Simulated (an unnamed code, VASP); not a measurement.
# MoS2: VASP beside the unnamed code

Wanted: the spread between two codes on one cell, functional and k mesh. The cell is taken from a series of runs on this material, whose earlier steps may have relaxed, scaled, displaced or heated it; both programs get it as it stands.

Calculated with the unnamed code; plane waves, with VASP 6.6.1 beside it; PBEsol.

## (1) Set-up

The cell holds 3 atoms: 1 Mo and 2 S. Its edges and angles: a = 3.112 Å, b = 3.089 Å, c = 29.504 Å, α = 90.0°, β = 90.0°, γ = 120.2°. Vacuum lies along c.

## (2) the unnamed code: zone-centre phonons, PBEsol, pair 1

The unnamed code runs on its PAW soft_1 files.

Second derivatives magnify differences that forces hide, and they need a tight electronic threshold.

input.yaml

```yaml
crystal:
  lattice:
    - [3.112039593, 0.0, 0.0]
    - [-1.5560197965, 2.6681542917, 0.0]
    - [0.0, 0.0, 29.504]
  atoms:
    - { symbol: Mo, position: [0.0, 0.0, 0.3389370933] }
    - { symbol: S, position: [0.3344962006, 0.6689924012, 0.3936665112] }
    - { symbol: S, position: [0.6655037994, 0.3310075988, 0.2842076754] }
  periodic: [true, true, false]
kpoints:
  mp_grid: { grid: [15, 15, 1] }
hamiltonian:
  xc: pbesol
  pseudopotentials: { kind: paw, paw: { folder: soft_1 }, xc_functional: pbe }
scf:
  occupations: { method: methfessel_paxton, width: 0.2 }
output:
  eigenvalues: true
phonons:
  method: dfpt
```

Started as:

```
> dft run input.yaml --threads 4 --pin off --max-ram 16384MiB --backend cpu --events-out ev --progress --plain --runs-dir out
```

Numbers of over 12 decimals in the logs are rounded to 6 here.

Output:

```text
Warning: crystal.symmetry: narrowed to the stabiliser of the run's FFT grids — unitary ops 4 → 2. A phonons.method: dfpt run fills in the rows of the dynamical matrix that it does not solve by its symmetry operations, which is exact only for operations that map its FFT grids onto themselves: filled in by any other, the frequencies could depend on the order in which like atoms are typed, or, by more than the grids' own error, on where the crystal sits among the grids' points. Excluded: 2 operations. The run can therefore solve more perturbations, solve them on more k-points, or both, and cost more. [rest of the remark cut]
Engine: dft, aarch64-unknown-linux-gnu
Pseudopotentials: kind: paw
Pseudopotential: Mo, paw, valence charge 14, recommended cutoff 420 eV (normal), soft_1/Mo.paw
Pseudopotential: S, paw, valence charge 6, recommended cutoff 420 eV (normal), soft_1/S.paw
Functional definition: PBEsol
  exchange = pbesol_x
  correlation = pbesol_c
Crystal: 3 atoms, lattice volume = 244.984 Å³
Basis set: ecut = 420 eV, 4775 PW (Γ), exchange–correlation on 48×48×400 points (8 copies of the dense FFT grid, shifted against one another)
Bands: 17, of which v1, the nominal top of the filled ones, is band 13 counted from 1 (12 counted from 0)
Symmetry: 4 space group operations
k-points: 64 of 225 (irreducible under 2 space group operations, time reversal used)
Non-local potential: Mo, projectors of the file, l = 0: 3, l = 1: 2, l = 2: 2, l = 3: 1
Non-local potential: S, projectors of the file, l = 0: 2, l = 1: 2, l = 2: 1
PAW form: soft (Blöchl's): semilocal exchange-correlation on the pseudo side does not see the compensation charge
PAW frozen core: Mo, regenerated for the run's functional, and the local potential with it (the file was generated under x = pbe(κ = 0.804, μ = 0.219515), c = pbe(β = 0.066725))
PAW frozen core: S, regenerated for the run's functional, and the local potential with it (the file was generated under x = pbe(κ = 0.804, μ = 0.219515), c = pbe(β = 0.066725))
PAW one-centre angular grid: Mo, 590 points (default); XC on 64 Gauss nodes
PAW one-centre angular grid: S, 110 points (default); XC on 64 Gauss nodes
Initial density: superposition of atomic densities (neutral atoms: chi_scale 0, normalization atom)
Initial wavefunctions: pseudopotential atomic-orbital guess
Functional: x = pbesol(κ = 0.804, μ = 0.123457), c = pbesol(β = 0.046)
SCF iter   1: F=—  HF=-6670.771489 eV  |F-HF|=—  |Δ(HF+E_count)|=         —  Δρ=4.08e-2  dr2=6.48e0  ethr=3.10e-3  ⟨swp⟩=16.1  Hψ=11969  notcnv=0
preconditioner: auto → LDOS  [metal: Δε(μ)=0.045 eV  Ē_g=8.852 eV  σ=0.200 eV  W_gap=0.19  n_scr=16 (ndim 8)  ℏωp=10.1 eV  f_vac=0.752  D(μ)=1.49/eV (n_scr^D=8)  β→1.0]
SCF iter   2: F=—  HF=-6669.791828 eV  |F-HF|=—  |Δ(HF+E_count)|=   9.80e-1  S|Δr|=    0.00e0  Δρ=2.59e-2  dr2=1.78e0  ethr=3.10e-3  ⟨swp⟩=4.6  Hψ=4003  notcnv=0
SCF iter   3: F=—  HF=-6669.337050 eV  |F-HF|=—  |Δ(HF+E_count)|=   4.55e-1  S|Δr|=    0.00e0  Δρ=5.30e-3  dr2=9.70e-2  ethr=3.10e-3  ⟨swp⟩=3.3  Hψ=3082  notcnv=0
SCF iter   4: F=—  HF=-6669.317286 eV  |F-HF|=—  |Δ(HF+E_count)|=   1.98e-2  S|Δr|=    0.00e0  Δρ=6.60e-4  dr2=1.07e-3  ethr=3.73e-4  ⟨swp⟩=3.6  Hψ=2777  notcnv=0
SCF iter   5: F=—  HF=-6669.317545 eV  |F-HF|=—  |Δ(HF+E_count)|=   2.59e-4  S|Δr|=    0.00e0  Δρ=2.48e-4  dr2=3.35e-4  ethr=4.13e-6  ⟨swp⟩=3.7  Hψ=2741  notcnv=0
SCF iter   6: F=—  HF=-6669.317528 eV  |F-HF|=—  |Δ(HF+E_count)|=   1.74e-5  S|Δr|=    0.00e0  Δρ=5.09e-5  dr2=3.75e-6  ethr=1.29e-6  ⟨swp⟩=3.1  Hψ=1818  notcnv=0
SCF iter   7: F=—  HF=-6669.317537 eV  |F-HF|=—  |Δ(HF+E_count)|=   9.78e-6  S|Δr|=    0.00e0  Δρ=1.27e-5  dr2=4.76e-7  ethr=1.44e-8  ⟨swp⟩=4.1  Hψ=2986  notcnv=0
SCF iter   8: F=—  HF=-6669.317457 eV  |F-HF|=—  |Δ(HF+E_count)|=   8.08e-5  S|Δr|=    0.00e0  Δρ=2.61e-6  dr2=1.75e-8  ethr=1.83e-9  ⟨swp⟩=3.2  Hψ=2354  notcnv=0
SCF iter   9: F=—  HF=-6669.317457 eV  |F-HF|=—  |Δ(HF+E_count)|=   3.72e-8  S|Δr|=    0.00e0  Δρ=6.73e-7  dr2=9.11e-10  ethr=6.74e-11  ⟨swp⟩=4.0  Hψ=2682  notcnv=0
SCF iter  10: F=—  HF=-6669.317457 eV  |F-HF|=—  |Δ(HF+E_count)|=   3.16e-9  S|Δr|=    0.00e0  Δρ=9.49e-8  dr2=2.77e-11  ethr=3.50e-12  ⟨swp⟩=3.6  Hψ=2616  notcnv=0
SCF iter  11: F=-6669.317457 eV  HF=-6669.317457 eV  |F-HF|=6.18e-11  |Δ(HF+E_count)|=  5.13e-10  S|Δr|=    0.00e0  Δρ=3.21e-8  dr2=4.91e-12  ethr=1.00e-12  ⟨swp⟩=15.3  Hψ=10048  notcnv=0
SCF 1 converged in 11 iterations: F = -6669.317457 eV  dr2 = 4.91e-12
  greatest PAW one-centre occupation: 0.999 electrons in one spin orbital (limit 2), on the Mo atom at site 0 (counted from 0), in its partial waves of l = 0
DFPT response loops at Γ: preconditioner auto → none (partly filled bands, converged f_vac=0.759); β = 0.50; Broyden in place of MSR1
SCF converged after 11 iterations
Stability not checked: this state was not tested for a lower state beside it, because cold or Methfessel-Paxton smearing, or corrected tetrahedra, fill the levels in a way that the test cannot read (fill_not_monotonic; see scf.lower_state_search)
Free energy (F): -6669.317457 eV
Harris-Foulkes:  -6669.317457 eV  (|F-HF|=6.18e-11)
Internal energy: -6669.317367 eV  (E = F + TS)
E sigma→0 (E₀):  -6669.317434 eV
Entropy (-TS):   -0.000089 eV (-0.030 meV/atom)
Fermi energy:    -5.079849 eV
--- Per-component energies (eV) ---
  E_band       = -577.170066
  E_kinetic    = 634.571748
  E_local      = -45333.495611  (includes V_loc(G=0)·N_el)
  E_nonlocal   = 219.431132
  E_hartree    = 22233.521241
  E_xc         = -351.532471
  E_vxc        = -384.770515  (∫ρ·V_xc dr)
  E_paw        = -4338.707075  (= ΣΔE_a)
  E_vpaw       = -179.949617  (= ΣTr[D̂ρ^β])
  E_aug_tail   = 0.000042  (compensation charges beyond the density's cutoff)
  E_ewald      = 20266.560429
  E_core_change = 0.333199  (= ΣΔE_core)
  E_smearing   = -0.000089  (= −TS)
  E_closure    = -0.000000  (closes the sum)
  Σ components = -6669.317457   (vs F -6669.317457, Δ=0.00e0)
--- Band table (eV; the first three rows and the last of 64) ---
  k-point 0: bands = [... 9 lower, -8.3395, -6.4025, -5.9945, -5.8872, -5.0443, -4.9625, -1.7800, -1.7442]
  k-point 1: bands = [... 9 lower, -7.9682, -6.5036, -6.2551, -6.1678, -4.9150, -4.8090, -2.0121, -1.8233]
  k-point 2: bands = [... 9 lower, -7.7597, -7.1821, -6.6644, -6.2999, -4.8449, -4.4686, -2.4976, -1.8933]
  k-point 63: bands = [... 9 lower, -9.3197, -9.0642, -8.0472, -5.4563, -4.9118, -3.1851, -2.9151, -0.9849]
--- Phonons (Γ-DFPT): 9 representative perturbations + reference, on 64 of 225 k-points (Σ response iterations 43) ---
  ASR residual: 9.340e-5 → 0.000e0 eV/Å²; symmetrization residual: 9.168e-6 eV/Å²
  The last average, over the group as it would stand without the narrowing to the FFT grids, took up to 1.617e-6 eV/Å² of the zone centre's force constants
  ASR residual per site (eV/Å²): 9.34e-5 1.27e-5 1.33e-5
  Γ frequencies (cm⁻¹): 0.00 0.00 0.00 245.36 252.14 263.55 264.72 369.23 400.80
  non-analytic LO–TO correction: not included (Born effective charges unavailable; polar crystals: no LO–TO splitting at Γ)
```

The job ended after 66 s (4 threads of Arm Neoverse V2, shared host; peak memory 1.2 GiB).

The column dr2 measures how far the density is from self-consistency, as an energy; F and HF (Harris–Foulkes) agree once it is small.

[end of part 1 of 3]

[Lines on the potential files, build, host, timing and source positions are cut from VASP's logs without a mark.]

[Logs are printed without paths, hosts, clocks, repeated set-up lines and the standing remarks that a program may print on its own settings, such as how far it seeks lower states.]

[Hosts, paths, dates, database ids (printed as entryN), source tags and the programs' standing remarks are cut or masked in the printed files.]

[VASP runs that did not converge can be left out without a line of their own.]
